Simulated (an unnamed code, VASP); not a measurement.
# Cross-check of SnTeSe between VASP and the unnamed code, part 2 of 2

One calculation is typed for both programs; each brings its own data sets. How far apart do they land? The cell is taken from a series of runs on this material, whose earlier steps may have relaxed, scaled, displaced or heated it; both programs get it as it stands.

VASP 6.6.1 and the unnamed code.

So far: Set-up; VASP: zone-centre phonons, PBE.

## (3) the unnamed code: zone-centre phonons, PBE

Level of this step: the unnamed code beside VASP: Kohn-Sham DFT, plane waves, PBE (unnamed code).

The unnamed code runs on its PAW soft_1 files.

The same cell, functional, mesh and smearing now go to the unnamed code, which takes its cutoff from its data sets.

The input, input.yaml:

```yaml
crystal:
  lattice:
    - [4.1523167699, 0.0, 0.0]
    - [-2.0761583849, 3.5960118073, 0.0]
    - [0.0, 0.0, 30.0]
  atoms:
    - { symbol: Sn, position: [0.0, 0.0, 0.3348244535] }
    - { symbol: Se, position: [0.3333333333, 0.6666666667, 0.3855190964] }
    - { symbol: Te, position: [0.6666666667, 0.3333333333, 0.2763231166] }
  periodic: [true, true, false]
kpoints:
  mp_grid: { grid: [12, 12, 1] }
hamiltonian:
  xc: pbe
  pseudopotentials: { kind: paw, paw: { folder: soft_1 } }
scf:
  occupations: { method: methfessel_paxton, width: 0.2 }
output:
  eigenvalues: true
phonons:
  method: dfpt
```

Run with:

```console
> dft run input.yaml --threads 8 --pin off --max-ram 16384MiB --backend cpu --events-out ev --progress --plain --runs-dir out
```

Numbers of over 12 decimals in the logs are rounded to 6 here.

Log:

```text
Engine: dft, x86_64-unknown-linux-gnu
Pseudopotentials: kind: paw
Pseudopotential: Sn, paw, valence charge 14, recommended cutoff 420 eV (normal), soft_1/Sn.paw
Pseudopotential: Se, paw, valence charge 16, recommended cutoff 420 eV (normal), soft_1/Se.paw
Pseudopotential: Te, paw, valence charge 16, recommended cutoff 420 eV (normal), soft_1/Te.paw
Functional definition: PBE
  parameter kappa = 0.804
  parameter beta = 0.066725
  exchange = pbe_x(kappa = kappa, mu = beta*pi^2/3)
  correlation = pbe_c(beta = beta)
Crystal: 3 atoms, lattice volume = 447.953 Å³
Basis set: ecut = 420 eV, 8651 PW (Γ), exchange–correlation on 60×60×432 points (8 copies of the dense FFT grid, shifted against one another)
Bands: 28, of which v1, the nominal top of the filled ones, is band 23 counted from 1 (22 counted from 0)
Symmetry: 6 space group operations
k-points: 43 of 144 (irreducible under 2 space group operations, time reversal used)
Non-local potential: Sn, projectors of the file, l = 0: 2, l = 1: 2, l = 2: 2, l = 3: 1
Non-local potential: Se, projectors of the file, l = 0: 2, l = 1: 2, l = 2: 3, l = 3: 1
Non-local potential: Te, projectors of the file, l = 0: 2, l = 1: 2, l = 2: 2, l = 3: 1
PAW form: soft (Blöchl's): semilocal exchange-correlation on the pseudo side does not see the compensation charge
PAW one-centre angular grid: Sn, 590 points (default); XC on 64 Gauss nodes
PAW one-centre angular grid: Se, 590 points (default); XC on 64 Gauss nodes
PAW one-centre angular grid: Te, 590 points (default); XC on 64 Gauss nodes
Initial density: superposition of atomic densities (neutral atoms: chi_scale 0, normalization atom)
Initial wavefunctions: pseudopotential atomic-orbital guess
Functional: x = pbe(κ = 0.804, μ = 0.219515), c = pbe(β = 0.066725)
iter 1 solved again at ethr=2.27e-3 eV; its pass at ethr=3.10e-3 eV (dr2=1.04e0 eV) is discarded
SCF iter   1: F=—  HF=-18474.109647 eV  |F-HF|=—  |Δ(HF+E_count)|=         —  Δρ=1.11e-2  dr2=1.05e0  ethr=2.27e-3  ⟨swp⟩=1.2  Hψ=9278  notcnv=0
preconditioner: auto → LDOS  [insulator: Δε(μ)=0.196 eV  Ē_g=8.800 eV  σ=0.200 eV  W_gap=0.73  n_scr=58 (ndim 8)  ℏωp=7.0 eV  f_vac=0.759  D(μ)=0.33/eV (n_scr^D=2)  ε∞_Penn≈1.6  β→1.0]
SCF iter   2: F=—  HF=-18474.676289 eV  |F-HF|=—  |Δ(HF+E_count)|=   5.67e-1  S|Δr|=    0.00e0  Δρ=1.44e-2  dr2=6.65e0  ethr=2.27e-3  ⟨swp⟩=4.5  Hψ=3350  notcnv=0  defer=15  recentre
SCF iter   3: F=—  HF=-18473.900067 eV  |F-HF|=—  |Δ(HF+E_count)|=   7.76e-1  S|Δr|=    0.00e0  Δρ=4.39e-3  dr2=1.30e-1  ethr=2.27e-3  ⟨swp⟩=5.1  Hψ=2893  notcnv=0  defer=20
SCF iter   4: F=—  HF=-18473.888237 eV  |F-HF|=—  |Δ(HF+E_count)|=   1.18e-2  S|Δr|=    0.00e0  Δρ=8.31e-4  dr2=1.51e-2  ethr=2.84e-4  ⟨swp⟩=2.8  Hψ=2057  notcnv=0  defer=16
SCF iter   5: F=—  HF=-18473.884641 eV  |F-HF|=—  |Δ(HF+E_count)|=   3.60e-3  S|Δr|=    0.00e0  Δρ=2.47e-4  dr2=3.60e-4  ethr=3.28e-5  ⟨swp⟩=2.9  Hψ=2276  notcnv=0  defer=16
SCF iter   6: F=—  HF=-18473.884679 eV  |F-HF|=—  |Δ(HF+E_count)|=   3.74e-5  S|Δr|=    0.00e0  Δρ=1.16e-4  dr2=2.22e-4  ethr=7.82e-7  ⟨swp⟩=3.0  Hψ=2487  notcnv=0  defer=16
SCF iter   7: F=—  HF=-18473.884646 eV  |F-HF|=—  |Δ(HF+E_count)|=   3.32e-5  S|Δr|=    0.00e0  Δρ=2.98e-5  dr2=4.61e-6  ethr=4.82e-7  ⟨swp⟩=2.3  Hψ=1934  notcnv=0  defer=16
SCF iter   8: F=—  HF=-18473.884590 eV  |F-HF|=—  |Δ(HF+E_count)|=   5.55e-5  S|Δr|=    0.00e0  Δρ=1.48e-5  dr2=1.89e-6  ethr=1.00e-8  ⟨swp⟩=3.3  Hψ=2548  notcnv=0  defer=16
SCF iter   9: F=—  HF=-18473.884591 eV  |F-HF|=—  |Δ(HF+E_count)|=   1.14e-6  S|Δr|=    0.00e0  Δρ=3.49e-6  dr2=1.65e-7  ethr=4.11e-9  ⟨swp⟩=2.8  Hψ=1664  notcnv=0  defer=16
SCF iter  10: F=—  HF=-18473.884591 eV  |F-HF|=—  |Δ(HF+E_count)|=   7.76e-9  S|Δr|=    0.00e0  Δρ=7.96e-7  dr2=6.73e-9  ethr=3.59e-10  ⟨swp⟩=3.7  Hψ=2490  notcnv=0  defer=16
SCF iter  11: F=—  HF=-18473.884591 eV  |F-HF|=—  |Δ(HF+E_count)|=   5.43e-9  S|Δr|=    0.00e0  Δρ=1.20e-7  dr2=5.19e-11  ethr=1.46e-11  ⟨swp⟩=3.0  Hψ=1867  notcnv=0  defer=16
SCF iter  12: F=-18473.884591 eV  HF=-18473.884591 eV  |F-HF|=4.15e-10  |Δ(HF+E_count)|=   1.34e-9  S|Δr|=    0.00e0  Δρ=3.39e-8  dr2=4.46e-12  ethr=1.00e-12  ⟨swp⟩=18.5  Hψ=9339  notcnv=0
SCF 1 converged in 12 iterations: F = -18473.884591 eV  dr2 = 4.46e-12
  greatest PAW one-centre occupation: 1.000 electrons in one spin orbital (limit 2), on the Se atom at site 1 (counted from 0), in its partial waves of l = 2
DFPT response loops at Γ: preconditioner auto → none (partly filled bands, converged f_vac=0.763); β = 0.50; Broyden in place of MSR1
SCF converged after 12 iterations
Stability not checked: this state was not tested for a lower state beside it, because cold or Methfessel-Paxton smearing, or corrected tetrahedra, fill the levels in a way that the test cannot read (fill_not_monotonic; see scf.lower_state_search)
Free energy (F): -18473.884591 eV
Harris-Foulkes:  -18473.884591 eV  (|F-HF|=4.15e-10)
Internal energy: -18473.888324 eV  (E = F + TS)
E sigma→0 (E₀):  -18473.885524 eV
Entropy (-TS):   0.003733 eV (1.244 meV/atom)
Fermi energy:    -5.568552 eV
Step filling:    the computed levels leave a gap of 0.1619 eV = 0.8 smearing widths at the electron count; against every level under it full and every level over it empty, smearing changes F+E_penalty+E_count by +1.926 meV and its σ→0 estimate by +0.992 meV
--- Per-component energies (eV) ---
  E_band       = -1377.711427
  E_kinetic    = 447.661617
  E_local      = -80307.492233  (includes V_loc(G=0)·N_el)
  E_nonlocal   = -143.490235
  E_hartree    = 39902.671506
  E_xc         = -330.750502
  E_vxc        = -269.016365  (∫ρ·V_xc dr)
  E_paw        = -11172.635827  (= ΣΔE_a)
  E_vpaw       = -910.717388  (= ΣTr[D̂ρ^β])
  E_aug_tail   = 0.000023  (compensation charges beyond the density's cutoff)
  E_ewald      = 33130.147326
  E_smearing   = 0.003733  (= −TS)
  E_closure    = -0.000000  (closes the sum)
  Σ components = -18473.884591   (vs F -18473.884591, Δ=0.00e0)
--- Band table (eV; the first three rows and the last of 43) ---
  k-point 0: bands = [... 19 lower, -6.6856, -6.5851, -5.6672, -5.6672, -5.0769, -3.1555, -2.0978, -2.0978, ... 1 higher]
  k-point 1: bands = [... 19 lower, -6.8221, -6.5657, -6.1071, -5.6700, -4.7001, -2.8029, -2.1195 (-2.1195°), -1.9570, ... 1 higher]
  k-point 2: bands = [... 19 lower, -7.1313, -6.8620, -6.4735, -5.7169, -4.3808, -2.6548, -1.6090 (-1.6089°), -1.4975, ... 1 higher]
  k-point 42: bands = [... 19 lower, -8.7474, -7.9876, -6.7604, -6.1281, -4.4567, -1.5992, -0.8157, -0.5134, ... 1 higher]
  ° read free of the cell's end (the report's vacuum.weakly_bound_levels)
--- Phonons (Γ-DFPT): 6 representative perturbations + reference, on 43 of 144 k-points (Σ response iterations 23) ---
  k mesh reduced under 2 symmetry operations, with k and −k counted as one. Each operation leaves every solved perturbation unchanged. A smaller set is not used because it would not reduce the number of displacements times k-points to solve
  ASR residual: 1.121e-4 → 0.000e0 eV/Å²; symmetrization residual: 1.641e-5 eV/Å²
  ASR residual per site (eV/Å²): 1.12e-4 3.72e-5 6.07e-5
  Γ frequencies (cm⁻¹): 0.00 0.00 0.00 76.28 76.28 103.26 103.26 131.26 200.07
  non-analytic LO–TO correction: not included (Born effective charges unavailable; polar crystals: no LO–TO splitting at Γ)
```

Run time: 42 s. Hardware: 8 threads of AMD EPYC 7B13 (Zen 3), shared host; peak memory 2.5 GiB.

The column dr2 measures how far the density is from self-consistency, as an energy; F and HF (Harris–Foulkes) agree once it is small.

## (4) Comparison

Known differences besides the potentials themselves: the unnamed code cuts the interaction across the vacuum, VASP repeats the sheet without a dipole correction; the data sets hold 46 valence electrons in the unnamed code (on its PAW soft_1 files) and 26 in VASP; the cutoff is 420 eV in the unnamed code and 500 eV in VASP. Total energies have different zeros and are not compared.

The two programs side by side:

| quantity | unnamed code | VASP | difference |
| --- | --- | --- | --- |
| optical mode 1 to 2 (cm⁻¹) | 76.3 | 76.3 | -0.06 % |
| optical mode 3 to 4 (cm⁻¹) | 103.3 | 104.2 | -0.94 % |
| optical mode 5 (cm⁻¹) | 131.3 | 131.4 | -0.09 % |
| optical mode 6 (cm⁻¹) | 200.1 | 201.0 | -0.44 % |

Modes are paired by rising frequency, not by their patterns, so a pair may set unlike modes beside each other; they are those without the splitting of longitudinal modes. Where the cell holds vacuum, a pressure given here is an average over it and none of the material.

## (5) What came out

```
r.m.s. difference of the optical zone-centre modes, each program's sorted by frequency (zone-centre phonons, PBE) : 0.68 cm⁻¹
difference in optical mode 3 to 4 (zone-centre phonons, PBE)                                                      : -0.9 %
```

**Reading.** The r.m.s. difference of the optical zone-centre modes, each program's sorted by frequency is 0.68 cm⁻¹ (zone-centre phonons, PBE). The data sets hold unlike numbers of valence electrons (46 in the unnamed code and 26 in VASP), so part of the differences may come from the potentials. Among the rows given in per cent, the largest difference of the zone-centre phonons, PBE pair is in optical mode 3 to 4, -0.9 %. How closely two codes agree says nothing of how well the functional describes the real material.

[Lines on the potential files, build, host, timing and source positions are cut from VASP's logs without a mark.]

[Logs are printed without paths, hosts, clocks, repeated set-up lines and the standing remarks that a program may print on its own settings, such as how far it seeks lower states.]

[Hosts, paths, dates, database ids (printed as entryN), source tags and the programs' standing remarks are cut or masked in the printed files.]

[VASP runs that did not converge can be left out without a line of their own.]
